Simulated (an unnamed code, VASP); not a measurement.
# SnSe2 in two plane-wave programs, part 3 of 3

Wanted: the spread between two codes on one cell, functional and k mesh. The cell is taken from a series of runs on this material, whose earlier steps may have relaxed, scaled, displaced or heated it; both programs get it as it stands.

VASP 6.6.1 and the unnamed code.

So far: The starting structure; the unnamed code: zone-centre phonons, PBE, pair 1; VASP: zone-centre phonons, PBE, pair 1; Comparison.

### 5. The unnamed code: zone-centre phonons, PBE, pair 2

Level of this step: the unnamed code beside VASP: Kohn-Sham DFT, plane waves, PBE (unnamed code).

Second derivatives magnify differences that forces hide, and they need a tight electronic threshold.

The cell is taken from a series of runs on this material, whose earlier steps may have relaxed, scaled, displaced or heated it; both programs get it as it stands.

File input.yaml:

```yaml
crystal:
  lattice:
    - [4.0617443768, 0.0, 0.0]
    - [-2.0308721884, 3.517573814, 0.0]
    - [0.0, 0.0, 29.9272]
  atoms:
    - { symbol: Sn, position: [0.0, 0.0, 0.3341441899] }
    - { symbol: Se, position: [0.3333333333, 0.6666666667, 0.3852941923] }
    - { symbol: Se, position: [0.6666666667, 0.3333333333, 0.2829941875] }
  periodic: [true, true, false]
kpoints:
  mp_grid: { grid: [9, 9, 1] }
hamiltonian:
  xc: pbe
  pseudopotentials: { kind: paw, paw: { folder: soft_1 } }
scf:
  occupations: { method: fixed }
output:
  eigenvalues: true
phonons:
  method: dfpt
```

On the command line:

```console
$ dft run input.yaml --threads 4 --pin off --max-ram 16384MiB --backend cpu --events-out ev --progress --plain --runs-dir out
```

Numbers of over 12 decimals in the logs are rounded to 6 here.

What it wrote:

```text
[...]
Crystal: 3 atoms, lattice volume = 427.584 Å³
Basis set: ecut = 420 eV, 8369 PW (Γ), exchange–correlation on 60×60×432 points (8 copies of the dense FFT grid, shifted against one another)
Bands: 28, of which v1, the nominal top of the filled ones, is band 23 counted from 1 (22 counted from 0)
Symmetry: 12 space group operations
[...]
k-point 24: bands = [... 19 lower, -9.0057, -8.0515, -7.0755, -6.4143, -4.4707, -1.5387, -0.7465, -0.6676, ... 1 higher]
  ° read free of the cell's end (the report's vacuum.weakly_bound_levels)
[...]
ASR residual: 8.775e-5 → 0.000e0 eV/Å²; symmetrization residual: 3.037e-5 eV/Å²
[...]
ASR residual per site (eV/Å²): 8.78e-5 3.61e-5 2.59e-5
  Γ frequencies (cm⁻¹): 0.00 0.00 0.00 102.17 102.17 119.93 119.93 157.83 224.40
[...]
[key lines of the parts left out:]
SCF converged after 10 iterations
Free energy (F): -16963.352637 eV
Fermi energy:    -6.414338 eV
```

Wall time 52 s (4 threads of Arm Neoverse V2, shared host); peak memory 1.5 GiB.

### 6. VASP: zone-centre phonons, PBE, pair 2

The same cell, functional and mesh now go to VASP, with its own data sets.

File INCAR:

```
SYSTEM = SnSe2
PREC = Accurate
ENCUT = 500
EDIFF = 1E-08
NELM = 120
ISMEAR = 0
SIGMA = 0.01
LREAL = .FALSE.
ALGO = Normal
GGA = PE
NBANDS = 19
LORBIT = 11
LWAVE = .FALSE.
LCHARG = .FALSE.
ISIF = 2
IBRION = 8
LASPH = .TRUE.
GGA_COMPAT = .FALSE.
EFERMI = MIDGAP
NELMDL = -8
KPAR = 2
```

File POSCAR:

```
SnSe2
1.0
    4.0617443768      0.0000000000      0.0000000000
   -2.0308721884      3.5175738140      0.0000000000
    0.0000000000      0.0000000000     29.9272000000
Sn Se
1 2
Direct
    0.0000000000      0.0000000000      0.3341441899
    0.3333333333      0.6666666667      0.3852941923
    0.6666666667      0.3333333333      0.2829941875
```

File KPOINTS:

```
Automatic mesh
0
Gamma
9 9 1
0 0 0
```

PAW data sets: Sn_d and Se (PBE family, release 64).

On the command line:

```console
$ mpirun -np 2 vasp_std
```

What it wrote:

```text
[... set-up lines as in an earlier step ...]
 entering main loop
       N       E                     dE             d eps       ncg     rms          rms(c)
DAV:   1     0.168536080967E+03    0.16854E+03   -0.98283E+03   552   0.956E+02
DAV:   2     0.897058392253E+01   -0.15957E+03   -0.15653E+03   634   0.209E+02
DAV:   3    -0.113206950017E+02   -0.20291E+02   -0.20217E+02   534   0.845E+01
DAV:   4    -0.120371988246E+02   -0.71650E+00   -0.71516E+00   617   0.195E+01
[...]
DAV:  26    -0.117353075764E+02   -0.37218E-07    0.19069E-09   440   0.519E-05    0.192E-05
DAV:  27    -0.117353075996E+02   -0.23192E-07    0.18862E-09   419   0.438E-05    0.138E-05
DAV:  28    -0.117353076024E+02   -0.28786E-08    0.20883E-09   385   0.175E-05
   1 F= -.11735308E+02 E0= -.11735308E+02  d E =0.000000E+00
 Linear response reoptimize wavefunctions to high precision
DAV:   1    -0.117353076041E+02   -0.16535E-08    0.20966E-09   407   0.104E-05
DAV:   2    -0.117353076041E+02    0.29104E-10    0.20921E-09   330   0.495E-06
[...]
RMM:  10    -0.804696243342E-01   -0.82129E-07   -0.35588E-08  3508   0.766E-05    0.941E-06
RMM:  11    -0.804696664071E-01   -0.42073E-07    0.61602E-08  3177   0.393E-05    0.322E-06
RMM:  12    -0.804696759476E-01   -0.95405E-08    0.33879E-08  3588   0.237E-05    0.106E-06
 first order change of Fermi-energy  -0.41270E-04
 force on displaced ion       2 direction 1 :  -2.421  -0.001   0.000
 Linear response progress:
  Degree of freedom:   4/  4
       N       E                     dE             d eps       ncg     rms          rms(c)
RMM:   1    -0.111283258939E+00   -0.11128E+00    0.66233E-02  1026   0.140E+00
RMM:   2    -0.109935070021E+00    0.13482E-02   -0.22742E-03   802   0.235E-01    0.834E-02
RMM:   3    -0.109751792995E+00    0.18328E-03   -0.25082E-04   888   0.846E-02    0.396E-02
RMM:   4    -0.109707620675E+00    0.44172E-04   -0.53498E-05   900   0.390E-02    0.219E-02
[...]
RMM:  14    -0.109703469053E+00   -0.24738E-07   -0.36793E-08   937   0.716E-05    0.643E-06
RMM:  15    -0.109703496753E+00   -0.27701E-07   -0.26923E-08   921   0.625E-05    0.316E-06
RMM:  16    -0.109703495003E+00    0.17503E-08    0.54381E-09   977   0.290E-05    0.197E-06
 first order change of Fermi-energy  -0.33764E+00
 force on displaced ion       2 direction 3 :  -0.000  -0.000  -6.779
 Linear response finished
```

OUTCAR, selected parts (step 6):

```text
  Total       -2.5185596     -2.5185596      0.0179169      0.0000000      0.0000000      0.0000000
  in kB       -9.4371515     -9.4371515      0.0671355      0.0000000      0.0000000      0.0000000
  external PRESSURE =      -6.2690558 kB  Pullay stress =       0.0000000 kB

 POSITION                                       TOTAL-FORCE (eV/Angst)
 -----------------------------------------------------------------------------------
      0.00000      0.00000     10.00000        -0.000000     -0.000000      0.000000
     -0.00000      2.34505     11.53078         0.000000      0.000000      0.009674
      2.03087      1.17252      8.46922        -0.000000      0.000000     -0.009674
 -----------------------------------------------------------------------------------
    total drift:                               -0.000000     -0.000000      0.000030

[... 1 part as in an earlier step ...]

[... 1 further part left out ...]
```

### 7. Comparison

What differs besides the data sets and the points named for the pairs above, as far as they apply: the data sets hold 46 valence electrons in the unnamed code (on its PAW soft_1 files) and 26 in VASP. Total energies have different zeros and are not compared.

The two programs side by side:

```
                  quantity  unnamed  VASP  difference
optical mode 1 to 2 (cm⁻¹)   102.2  102.3     -0.10 %
optical mode 3 to 4 (cm⁻¹)   119.9  120.5     -0.48 %
     optical mode 5 (cm⁻¹)   157.8  158.0     -0.13 %
     optical mode 6 (cm⁻¹)   224.4  225.0     -0.27 %
```

Modes are paired by rising frequency, not by their patterns, so a pair may set unlike modes beside each other; they are those without the splitting of longitudinal modes. Where the cell holds vacuum, a pressure given here is an average over it and none of the material.

### 8. Results

* r.m.s. difference of the optical zone-centre modes, each program's sorted by frequency (zone-centre phonons, PBE, pair 1): 0.30 cm⁻¹
* r.m.s. difference of the optical zone-centre modes, each program's sorted by frequency (zone-centre phonons, PBE, pair 2): 0.43 cm⁻¹

What this shows: The r.m.s. difference of the optical zone-centre modes, each program's sorted by frequency is 0.30 cm⁻¹ (zone-centre phonons, PBE, pair 1). The data sets hold unlike numbers of valence electrons (46 in the unnamed code and 26 in VASP), so part of the differences may come from the potentials. Such differences can come from data sets, numerical settings and the points named under the comparisons, not from the functional's error against experiment.

[Lines on the potential files, build, host, timing and source positions are cut from VASP's logs without a mark.]

[Logs are printed without paths, hosts, clocks, repeated set-up lines and the standing remarks that a program may print on its own settings, such as how far it seeks lower states.]

[Hosts, paths, dates, database ids (printed as entryN), source tags and the programs' standing remarks are cut or masked in the printed files.]

[VASP runs that did not converge can be left out without a line of their own.]
